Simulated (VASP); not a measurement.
LiGeN: single point with HSE06

The system is LiGeN.

```
Li Ge N
1.0
     1.50388    0.86827    4.82245
    -1.50388    0.86827    4.82245
     0.00000   -1.73653    4.82245
Li Ge N
1 1 1
Direct
  0.99687 0.99687 0.99687
  0.48933 0.48933 0.48933
  0.75300 0.75300 0.75300
```

The cell was built by a generator and needn't be a form met in nature.

```
Program                            : VASP 6.6.1
Task                               : single point
Functional                         : HSE06
Potentials or basis                : VASP PAW PBE potentials, release 64 (Li_sv, Ge_d, N)
Cutoff                             : 520 eV
k mesh                             : 8 × 8 × 8
Occupations                        : gaussian, width 0.02 eV
Spin                               : no spin polarisation
Grid for exact exchange (PRECFOCK) : Fast
Screening parameter                : 0.2 1/A
Further INCAR settings             : ALGO = Normal; EDIFF = 1e-05; NBANDS = 18
```

The largest force is 0.679 eV/Å and the band gap on the k mesh is 2.36 eV, indirect (least direct gap 3.29 eV).

Forces in eV/Å, atoms in the order of the input:
```
Li   0.000  0.000  0.074
Ge   0.000  0.000 -0.679
N    0.000  0.000  0.605
```

Levels at points of the mesh, in eV from the valence-band top:
```csv
k point,band 7,band 8,band 9,band 10,band 11,band 12,band 13,band 14,band 15,band 16
"(0.00, 0.00, 0.00)",-18.18,-7.74,-2.73,-1.21,-1.21,4.65,8.37,9.70,9.70,15.95
"(0.50, 0.00, 0.00)",-15.56,-9.22,-4.14,-2.91,-1.16,2.91,5.86,6.44,8.75,12.16
"(0.50, 0.50, 0.00)",-15.55,-9.17,-4.55,-2.95,-0.92,2.36,6.73,9.02,9.64,10.77
"(0.50, 0.50, 0.50)",-18.14,-8.47,-1.23,-1.23,-0.48,3.44,7.86,9.83,9.83,13.78
```

Run time: 45 min on 8 MPI ranks on AMD EPYC 9R45 (Zen 5), with other jobs on the host, peak memory 0.37 GiB a rank.

Caveat: the PAW data sets were made with another functional, which shifts forces and pressure a little. A k mesh can miss the band edges.
